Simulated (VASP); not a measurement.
## A VASP 6.6.1 single-point calculation on SrTiO₃

INCAR

```
EDIF = 1E-7
IBRION = -1
NELM = 91
ENCUT = 520
LCHARG = .FALSE.
PREC = Accurate
NBANDS = 28
NSW = 0
LREAL = .FALSE.
LWAVE = .FALSE.
ISIF = 2
SIGMA = 0.02
GGA = PE
LASPH = .TRUE.
ISMEAR = -1
```

KPOINTS

```
KPOINTS created by Atomic Simulation Environment
0
Gamma
6 6 6
0 0 0
```

POSCAR

```
Sr Ti O
 1.0000000000000000
     3.9459200166000001    0.0000000000000000    0.0000000000000000
     0.0000000000000000    3.9459200166000001    0.0000000000000000
     0.0000000000000000    0.0000000000000000    3.8839062165999998
 Sr  Ti  O
   1   1   3
Cartesian
  0.0000000000000000  0.0000000000000000  0.0000000000000000
  1.9729600083000001  1.9729600083000001  1.9419531082999999
  1.9729600083000001  1.9729600083000001  0.0000000000000000
  1.9729600083000001  0.0000000000000000  1.9419531082999999
  0.0000000000000000  1.9729600083000001  1.9419531082999999
```

The recommended PBE PAW datasets give the neutral cell 40 valence electrons.

Command

```
mpirun -np 1 vasp_std
```

OSZICAR

```
N       E                     dE             d eps       ncg     rms          rms(c)
DAV:   1     0.432726638974E+03    0.43273E+03   -0.21176E+04  2240   0.158E+03
DAV:   2    -0.299514864372E+01   -0.43572E+03   -0.41496E+03  2472   0.439E+02
DAV:   3    -0.479824219356E+02   -0.44987E+02   -0.44535E+02  3084   0.136E+02
DAV:   4    -0.503761713830E+02   -0.23937E+01   -0.23887E+01  3392   0.265E+01
DAV:   5    -0.504440257312E+02   -0.67854E-01   -0.67840E-01  3056   0.382E+00    0.261E+01
DAV:   6    -0.401515742747E+02    0.10292E+02   -0.53157E+01  3148   0.641E+01    0.142E+01
DAV:   7    -0.401765761114E+02   -0.25002E-01   -0.80672E+00  2932   0.212E+01    0.107E+01
DAV:   8    -0.401362296917E+02    0.40346E-01   -0.13330E+00  2748   0.118E+01    0.302E+00
DAV:   9    -0.401039595613E+02    0.32270E-01   -0.29937E-01  2916   0.465E+00    0.123E+00
DAV:  10    -0.400951247748E+02    0.88348E-02   -0.94528E-02  2776   0.220E+00    0.672E-01
DAV:  11    -0.400902153802E+02    0.49094E-02   -0.19917E-02  3596   0.135E+00    0.162E-01
DAV:  12    -0.400902116215E+02    0.37587E-05   -0.11560E-03  2684   0.315E-01    0.141E-01
DAV:  13    -0.400901939415E+02    0.17680E-04   -0.10765E-04  1620   0.112E-01
   1 F= -.40090194E+02 E0= -.40090194E+02  d E =-.601674E-12
```

It converged. Results: gap between bands v and c on the k mesh 1.79 eV; least direct gap on the k mesh 2.16 eV; pressure 1.5 GPa. Band v is the last that the valence electrons fill when counted band by band, and c is the next.

What is wrong with this input?

Misspelt tag. On sound settings PBE gives a gap of 1.80 eV on its mesh and a pressure of 2.2 GPa for the intended cell. This run's energy (σ→0) differs from it by 0 meV an atom.

Timing: the VASP run behind this (5 atoms in its input) took 46 s (wall time) on one MPI rank of Intel Xeon Platinum 8488C. The host was shared with other jobs.
